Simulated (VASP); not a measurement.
Given:

```
CELL_PARAMETERS angstrom
      0.00000     3.07156     3.07156
      3.07156     0.00000     3.07156
      3.07156     3.07156     0.00000
ATOMIC_POSITIONS crystal
  Sr 0.00000 0.00000 0.00000
  Se 0.50000 0.50000 0.50000
```

Calculation: PBEsol GGA, VASP's PBE PAW potentials (set 64) (plane waves; VASP 6.6.1). Numerical set-up: 520 eV cut-off, 7×7×7 Γ-centred mesh, Gaussian smearing of 0.050 eV, potentials Sr_sv Se.

Task: What does the run give for the energy per atom (σ→0), pressure?

Result: 
The energy per atom (σ→0) is -4.913 eV/atom and the pressure is 14.7 kbar.

The compound is SrSe in the rock salt structure. This cell is one point of a volume scan, at 0.97 of the reference volume.
